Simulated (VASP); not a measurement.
# In with PBEsol: from relaxation to properties, part 2 of 4

Aim: relax In, then compute properties on the relaxed cell. The start is a cell from a database of measured crystal structures.

VASP 6.6.1; PBEsol; plane waves and PAW (In_d).

Still holding for the runs below: This run has no spin polarisation. Its electron count is odd, so without a moment it is a metal by construction. The k-mesh is coarse for a metal.

So far. Step 2 (Relaxing cell and atoms (PBEsol)): It ends with forces that vanish by symmetry and a pressure of 0.04 GPa. The volume lies -2.5 % from that of the database's start, which holds the thermal and zero-point expansion of its experiment. Step 3 (Second relaxation): It ends with forces that vanish by symmetry and a pressure of 0.03 GPa. The volume moved by under 0.01 %: the run met its threshold at the first step.

### Step 4. Single point with fields (PBEsol)

A single point on the relaxed cell gives a clean self-consistent state, with density, ELF and potential written out.

File INCAR:

```
SYSTEM = In
PREC = Accurate
ENCUT = 400
EDIFF = 1E-06
NELM = 100
ISMEAR = 1
SIGMA = 0.2
LREAL = .FALSE.
ALGO = Normal
GGA = PS
NBANDS = 12
LORBIT = 11
LWAVE = .FALSE.
LCHARG = .TRUE.
ISIF = 2
LELF = .TRUE.
LVHAR = .TRUE.
```

File POSCAR:

```
In
1.0
   -1.6299713492      1.6299713492      2.3988023997
    1.6299713492     -1.6299713492      2.3988023997
    1.6299713492      1.6299713492     -2.3988023997
In
1
Direct
    0.0000000000      0.0000000000      0.0000000000
```

File KPOINTS:

```
Automatic mesh
0
Gamma
11 11 11
0 0 0
```

Potentials, in the order of the species: In_d (PBE family, release 64).

The run is started by

```bash
> mpirun -np 2 vasp_std
```

The log of the run:

```text
[banner, memory and clock lines left out]
running    2 mpi-ranks, on    1 nodes
 distrk:  each k-point on    2 cores,    1 groups
 distr:  one band on    1 cores,    2 groups

 POSCAR found type information on POSCAR In
 POSCAR found :  1 types and       1 ions
 [... a notice as in an earlier step ...]

 LDA part: xc-table for (Slater+PW92), standard interpolation
 POSCAR, INCAR and KPOINTS ok, starting setup
 FFT: planning ... GRIDC
 FFT: planning ... GRID_SOFT
 FFT: planning ... GRID
 WAVECAR not read
 entering main loop
       N       E                     dE             d eps       ncg     rms          rms(c)
DAV:   1     0.716805922532E+02    0.71681E+02   -0.53757E+03  3088   0.116E+03
DAV:   2     0.246061901863E+00   -0.71435E+02   -0.69504E+02  3216   0.263E+02
DAV:   3    -0.295457790774E+01   -0.32006E+01   -0.31925E+01  3560   0.595E+01
DAV:   4    -0.302606740244E+01   -0.71489E-01   -0.71471E-01  3912   0.855E+00
DAV:   5    -0.302909684858E+01   -0.30294E-02   -0.30294E-02  4128   0.155E+00    0.241E+00
DAV:   6    -0.299154618853E+01    0.37551E-01   -0.60002E-02  3840   0.511E+00    0.114E+00
DAV:   7    -0.298446782470E+01    0.70784E-02   -0.15707E-02  4060   0.240E+00    0.292E-01
DAV:   8    -0.298379042511E+01    0.67740E-03   -0.86670E-04  3864   0.504E-01    0.258E-02
DAV:   9    -0.298379267886E+01   -0.22538E-05   -0.11071E-05  4432   0.391E-02    0.156E-02
DAV:  10    -0.298379331270E+01   -0.63384E-06   -0.68784E-07  2324   0.117E-02
   1 F= -.29837933E+01 E0= -.29835870E+01  d E =-.618847E-03
```

Wall time 5 s (2 MPI ranks of Intel Xeon 6975P-C (Granite Rapids), shared host); peak memory 0.24 GiB; 8.8 s of CPU time.

From OUTCAR (step 4):

```text
The static configuration has the point symmetry D_4h.

 Found    126 irreducible k-points:

   NELECT =      13.0000    total number of electrons

 E-fermi :   7.6630

  Total        0.0046286      0.0046286      0.0028691      0.0000000     -0.0000000      0.0000000
  in kB        0.2908993      0.2908993      0.1803161      0.0000000     -0.0000000      0.0000000
  external PRESSURE =       0.2540382 kB  Pullay stress =       0.0000000 kB

 POSITION                                       TOTAL-FORCE (eV/Angst)
 -----------------------------------------------------------------------------------
      0.00000      0.00000      0.00000         0.000000      0.000000     -0.000000
 -----------------------------------------------------------------------------------
    total drift:                                0.000000      0.000000      0.000000

  energy  without entropy=       -2.9831744657  energy(sigma->0) =       -2.98358703

[... 17 parts as in an earlier step ...]
```

Numbers from this step:

```yaml
scf_cycles: 10
```

Valence electrons inside each PAW sphere by angular momentum. Sphere charges, by row:

```
atom  s (e)  p (e)  d (e)  tot (e)
 In1  0.992  0.507  9.852    11.35
```

Electrostatic potential energy in the ac plane of the conventional cell at fractional y = 0.000, with atoms of In within 0.2 Å of it. With pseudopotentials it is smooth inside the atoms' cores, unlike the true potential.

Values in eV, 20 rows by 14 columns, each cell a mean:
```
-89 -88 -70 -43 -17  -3   0   0  -1  -5 -23 -51 -78 -88
-82 -75 -56 -32 -11  -2   0   1   0  -3 -16 -39 -64 -78
-52 -46 -31 -14  -4   0   1   1   1  -1  -6 -19 -37 -48
-25 -21 -12  -4  -1   1   2   2   1   0  -2  -6 -15 -22
 -4  -3  -1   0   1   2   2   2   2   1   0  -1  -2  -3
  0   0   0   1   2   2   2   2   2   2   1   1   0   0
  2   2   2   2   2   2   2   2   2   2   2   2   2   2
  3   3   2   2   2   1   1   1   1   2   2   2   2   3
  3   3   3   2   2   1   1   1   1   1   2   2   3   3
  3   3   3   2   2   1   1   0   1   1   2   2   3   3
  3   3   3   2   2   1   1   1   1   1   2   2   3   3
  3   3   3   2   2   1   1   1   1   1   2   2   3   3
  2   2   2   2   2   2   2   2   2   2   2   2   2   2
  1   1   1   1   2   2   2   2   2   2   2   1   1   1
 -2  -2  -1   0   1   2   2   2   2   2   1   0  -1  -2
-14 -11  -6  -2   0   1   2   2   2   1  -1  -3  -8 -12
-45 -39 -26 -11  -3   0   1   2   1  -1  -4 -15 -31 -41
-72 -65 -47 -25  -8  -1   0   1   0  -2 -12 -31 -54 -67
-89 -86 -67 -41 -16  -2   0   0  -1  -5 -22 -49 -75 -88
-89 -89 -74 -47 -19  -3  -1   0  -1  -6 -26 -55 -82 -89
```
Columns run along a (3.3 Å; values clipped at the 3rd and 97th percentile), rows up along c (4.8 Å), edges of the conventional cell, whose origin can differ from the input's. Atoms in or near the plane, at fractional coordinates: In at (0.00, 0.00).

ELF in the ac plane of the conventional cell at fractional y = 0.000, with atoms of In within 0.2 Å of it. It is the smooth field of the valence electrons, not physical close to the nuclei.

Values, 20 rows by 14 columns, each cell a mean:
```
0.07 0.05 0.13 0.28 0.33 0.28 0.28 0.29 0.28 0.30 0.34 0.24 0.09 0.04
0.07 0.10 0.21 0.31 0.32 0.28 0.28 0.29 0.28 0.28 0.33 0.30 0.17 0.09
0.23 0.26 0.31 0.32 0.29 0.28 0.28 0.28 0.28 0.27 0.30 0.33 0.30 0.25
0.32 0.32 0.31 0.29 0.27 0.28 0.27 0.26 0.27 0.28 0.27 0.30 0.32 0.32
0.28 0.28 0.27 0.26 0.27 0.27 0.26 0.26 0.26 0.27 0.27 0.26 0.27 0.28
0.25 0.25 0.25 0.25 0.26 0.26 0.26 0.26 0.26 0.25 0.26 0.25 0.25 0.25
0.20 0.20 0.21 0.22 0.24 0.26 0.27 0.27 0.26 0.25 0.23 0.22 0.21 0.20
0.15 0.16 0.18 0.21 0.24 0.26 0.28 0.28 0.27 0.25 0.23 0.20 0.17 0.15
0.11 0.13 0.16 0.20 0.24 0.27 0.29 0.29 0.28 0.26 0.23 0.19 0.15 0.12
0.10 0.12 0.16 0.20 0.24 0.27 0.29 0.29 0.29 0.26 0.23 0.19 0.14 0.11
0.11 0.12 0.16 0.20 0.24 0.27 0.29 0.29 0.28 0.26 0.23 0.19 0.15 0.12
0.13 0.14 0.17 0.20 0.24 0.27 0.28 0.29 0.28 0.26 0.23 0.19 0.16 0.14
0.19 0.19 0.20 0.22 0.24 0.26 0.27 0.27 0.27 0.25 0.23 0.21 0.20 0.19
0.24 0.24 0.24 0.24 0.25 0.25 0.26 0.26 0.26 0.25 0.25 0.24 0.24 0.24
0.27 0.27 0.26 0.26 0.27 0.26 0.26 0.26 0.26 0.27 0.27 0.26 0.26 0.27
0.32 0.32 0.29 0.27 0.27 0.27 0.26 0.26 0.27 0.27 0.27 0.28 0.30 0.31
0.27 0.29 0.33 0.32 0.28 0.28 0.28 0.27 0.28 0.28 0.29 0.32 0.31 0.28
0.12 0.16 0.26 0.34 0.31 0.28 0.29 0.28 0.28 0.28 0.32 0.31 0.22 0.14
0.05 0.04 0.15 0.29 0.33 0.28 0.28 0.29 0.28 0.29 0.33 0.25 0.10 0.05
0.21 0.04 0.10 0.26 0.34 0.28 0.28 0.29 0.28 0.30 0.33 0.22 0.06 0.05
```
Columns run along a (3.3 Å), rows up along c (4.8 Å), edges of the conventional cell, whose origin can differ from the input's. Atoms in or near the plane, at fractional coordinates: In at (0.00, 0.00).

Valence density in the ac plane of the conventional cell at fractional y = 0.000, with atoms of In within 0.2 Å of it. It is the smooth field of the valence electrons, not physical close to the nuclei.

Values in e/Å³, 20 rows by 14 columns, each cell a mean:
```
10  8  4  2  1  0  0  0  0  0  1  2  5  9
 6  5  3  1  0  0  0  0  0  0  1  1  3  5
 2  2  1  0  0  0  0  0  0  0  0  1  1  2
 1  1  0  0  0  0  0  0  0  0  0  0  1  1
 0  0  0  0  0  0  0  0  0  0  0  0  0  0
 0  0  0  0  0  0  0  0  0  0  0  0  0  0
 0  0  0  0  0  0  0  0  0  0  0  0  0  0
 0  0  0  0  0  0  0  0  0  0  0  0  0  0
 0  0  0  0  0  0  0  0  0  0  0  0  0  0
 0  0  0  0  0  0  0  0  0  0  0  0  0  0
 0  0  0  0  0  0  0  0  0  0  0  0  0  0
 0  0  0  0  0  0  0  0  0  0  0  0  0  0
 0  0  0  0  0  0  0  0  0  0  0  0  0  0
 0  0  0  0  0  0  0  0  0  0  0  0  0  0
 0  0  0  0  0  0  0  0  0  0  0  0  0  0
 0  0  0  0  0  0  0  0  0  0  0  0  0  0
 2  1  1  0  0  0  0  0  0  0  0  1  1  2
 4  4  2  1  0  0  0  0  0  0  0  1  2  4
 9  7  4  2  1  0  0  0  0  0  1  2  5  8
11  9  5  2  1  0  0  0  0  0  1  3  6 10
```
Columns run along a (3.3 Å), rows up along c (4.8 Å), edges of the conventional cell, whose origin can differ from the input's. Atoms in or near the plane, at fractional coordinates: In at (0.00, 0.00).

In this run the pressure is 0.03 GPa, small enough to go on.

### Step 5. Band structure (PBEsol)

Levels along the symmetry lines show where the bands peak and cross; KPOINTS_OPT computes them in the converged potential.

File INCAR:

```
SYSTEM = In
PREC = Accurate
ENCUT = 400
EDIFF = 1E-06
NELM = 100
ISMEAR = 1
SIGMA = 0.2
LREAL = .FALSE.
ALGO = Normal
GGA = PS
NBANDS = 17
LORBIT = 11
LWAVE = .FALSE.
LCHARG = .FALSE.
KPAR = 2
```

POSCAR is that of step 4.

KPOINTS is that of step 4.

File KPOINTS_OPT:

```
Line mode
16
Line-mode
Reciprocal
  0.00000000   0.00000000   0.00000000 GAMMA
  0.00000000   0.00000000   0.50000000 X

  0.00000000   0.00000000   0.50000000 X
 -0.23085591   0.23085591   0.50000000 Y

 -0.23085591   0.23085591   0.50000000 Y
 -0.36542795   0.36542795   0.36542795 S

 -0.36542795   0.36542795   0.36542795 S
  0.00000000   0.00000000   0.00000000 GAMMA

  0.00000000   0.00000000   0.00000000 GAMMA
  0.50000000   0.50000000  -0.50000000 Z

  0.50000000   0.50000000  -0.50000000 Z
  0.36542795   0.63457205  -0.36542795 S1

  0.36542795   0.63457205  -0.36542795 S1
  0.00000000   0.50000000   0.00000000 N

  0.00000000   0.50000000   0.00000000 N
  0.25000000   0.25000000   0.25000000 P

  0.25000000   0.25000000   0.25000000 P
  0.50000000   0.50000000  -0.23085591 Y1

  0.50000000   0.50000000  -0.23085591 Y1
  0.50000000   0.50000000  -0.50000000 Z

  0.00000000   0.00000000   0.50000000 X
  0.25000000   0.25000000   0.25000000 P
```

The run is started by

```bash
> mpirun -np 2 vasp_std
```

The log of the run:

```text
[... set-up lines as in an earlier step ...]
 entering main loop
       N       E                     dE             d eps       ncg     rms          rms(c)
DAV:   1     0.761940044586E+02    0.76194E+02   -0.46655E+03  4544   0.805E+02
DAV:   2     0.140535999490E+01   -0.74789E+02   -0.70793E+02  4967   0.222E+02
DAV:   3    -0.294750804149E+01   -0.43529E+01   -0.43369E+01  5353   0.500E+01
DAV:   4    -0.302603018409E+01   -0.78522E-01   -0.78482E-01  5383   0.642E+00
DAV:   5    -0.302911795573E+01   -0.30878E-02   -0.30875E-02  6106   0.120E+00    0.241E+00
DAV:   6    -0.299152492123E+01    0.37593E-01   -0.43337E-02  5589   0.361E+00    0.115E+00
DAV:   7    -0.298446276509E+01    0.70622E-02   -0.11709E-02  6359   0.170E+00    0.290E-01
DAV:   8    -0.298379016561E+01    0.67260E-03   -0.96870E-04  5569   0.389E-01    0.208E-02
DAV:   9    -0.298379234235E+01   -0.21767E-05   -0.14154E-05  6413   0.370E-02    0.164E-02
DAV:  10    -0.298379327250E+01   -0.93016E-06   -0.78280E-07  3943   0.823E-03
   1 F= -.29837933E+01 E0= -.29835870E+01  d E =-.618851E-03
 Start KPOINTS_OPT (optional k-point list driver)
k-point batch [1-126\176]
       N       E                     dE             ncg
DAV:   1     0.283221850494E+04   -0.46487E+05     4555
DAV:   2    -0.660790235902E+04   -0.94401E+04     4849
DAV:   3    -0.718233449775E+04   -0.57443E+03     5454
DAV:   4    -0.719296473047E+04   -0.10630E+02     5555
DAV:   5    -0.719338898768E+04   -0.42426E+00     6164
DAV:   6    -0.719339996692E+04   -0.10979E-01     5914
DAV:   7    -0.719340004804E+04   -0.81119E-04     5952
DAV:   8    -0.719340004892E+04   -0.88001E-06     4370
k-point batch [127-176\176]
       N       E                     dE             ncg
DAV:   1     0.293488082708E+05   -0.23549E+05     1790
DAV:   2     0.256711706318E+05   -0.36776E+04     1868
DAV:   3     0.254558466001E+05   -0.21532E+03     2354
DAV:   4     0.254519876527E+05   -0.38589E+01     2437
DAV:   5     0.254518170303E+05   -0.17062E+00     2599
DAV:   6     0.254518130328E+05   -0.39975E-02     2524
DAV:   7     0.254518129859E+05   -0.46967E-04     2519
DAV:   8     0.254518129855E+05   -0.36418E-06     1973
```

It took 11 s on 2 MPI ranks; peak memory 0.33 GiB; 22 s of CPU time.

Parts of OUTCAR (step 5):

```text
   k-points           NKPTS =    126   k-points in BZ     NKDIM =    126   number of bands    NBANDS=     17

   NELECT =      13.0000    total number of electrons

 E-fermi :   7.6630

 k-point     1 :       0.0000    0.0000    0.0000
  band No.  band energies     occupation
    ...
      2      -6.9007      2.00000
      3      -6.9007      2.00000
      4      -6.7653      2.00000
      5      -6.7045      2.00000
      6      -2.0942      2.00000
      7      18.4103      0.00000
      8      18.4103      0.00000
      9      18.5142      0.00000
     10      19.2498      0.00000
     11      21.8394      0.00000
    ...

  Total        0.0056651      0.0056651      0.0039392      0.0000000      0.0000000      0.0000000
  in kB        0.3560428      0.3560428      0.2475719      0.0000000      0.0000000      0.0000000
  external PRESSURE =       0.3198858 kB  Pullay stress =       0.0000000 kB

 POSITION                                       TOTAL-FORCE (eV/Angst)
 -----------------------------------------------------------------------------------
      0.00000      0.00000      0.00000         0.000000      0.000000      0.000000
 -----------------------------------------------------------------------------------
    total drift:                               -0.000000      0.000000      0.000000

  FREE ENERGIE OF THE ION-ELECTRON SYSTEM (eV)
  ---------------------------------------------------
  free  energy   TOTEN  =        -2.9837932725 eV

  energy  without entropy=       -2.9831744219  energy(sigma->0) =       -2.98358699

[... 8 parts as in an earlier step ...]

[... 8 further parts left out ...]
```

Spin-orbit coupling is off here; with elements this heavy it splits and shifts levels by tenths of an eV or more.

This step gave:

```
bands    : 17
pressure : 0.03199 GPa
```

The electronic bands at the labelled points (eV, zero at the Fermi level; # counts the bands kept):

```
          point     #1     #2     #3     #4
              Γ  -9.76  10.75  10.75  10.85
0.47 of the way  -8.07   6.38   6.53   7.08
              X  -2.18  -1.83   3.78   4.00
0.53 of the way  -1.65  -1.61   2.08   2.21
              Y  -1.59  -0.25  -0.04   1.33
0.47 of the way  -2.06  -0.90  -0.12   3.12
              S  -2.31  -1.26  -0.36   5.73
0.47 of the way  -7.38   3.03   3.62  10.18
              Γ  -9.76  10.75  10.75  10.85
0.47 of the way  -8.20   6.45   6.81   6.81
              Z  -2.59  -2.54   4.44   4.44
0.53 of the way  -2.36  -2.20   1.95   4.82
             S1  -2.31  -1.26  -0.36   5.73
0.53 of the way  -3.89  -2.86   4.13   7.52
              N  -4.36  -3.52   8.10   8.97
0.47 of the way  -3.65  -2.57   4.49   5.57
              P  -1.35  -0.13  -0.13   1.56
0.53 of the way  -1.93  -1.15   0.08   4.82
             Y1  -1.59  -0.25  -0.04   1.33
0.47 of the way  -2.17  -1.82   2.10   2.46
              Z  -2.59  -2.54   4.44   4.44
      jump to X  -2.18  -1.83   3.78   4.00
0.53 of the way  -1.60  -1.57   1.91   2.44
              P  -1.35  -0.13  -0.13   1.56
```

The electronic bands as a text plot (rows in eV, shown from -8.0 to 1.3 only; labels by their first letter):

```
    1.1 |          *     *
    0.7 |                *
    0.4 |                            *              *   **      *
    0.0 |      *    **  *                **        * ***
   -0.4 |             ***                          **
   -0.8 |       *    *                                  **      *
   -1.2 |          *  **                          *  ***        *
   -1.6 |         ***                 *  **        **   ***   **
   -2.0 |        *   *                           *   ***  ** **
   -2.4 |             **               *** *      *        ***
   -2.8 |                                 *     *
   -3.1 |       *                           *    *
   -3.5 |               *             *    * ***
   -3.9 |      *                            *   *
   -4.3 |                                    ***
   -4.7 |
   -5.1 |                *           *
   -5.5 |     *
   -5.9 |
   -6.3 |
   -6.6 |                 *         *
   -7.0 |    *
   -7.4 |
   -7.8 |                  *       *
         Γ      X   Y  S       Γ      Z  S    N    P     Y  Z|X P
```

There is no gap at this level.

(Part 2 of 4 ends here.)

[Lines on the potential files, build, host, timing and source positions are cut from VASP's logs without a mark.]

[Logs are printed without paths, hosts, clocks, repeated set-up lines and the standing remarks that a program may print on its own settings, such as how far it seeks lower states.]

[Hosts, paths, dates, database ids (printed as entryN), source tags and the programs' standing remarks are cut or masked in the printed files.]

[A measured line is paired with the nearest computed mode of its activity, which favours agreement.]

[In band tables of VASP the shares of atoms and orbitals are scaled to a sum of 1 inside the atoms' spheres.]
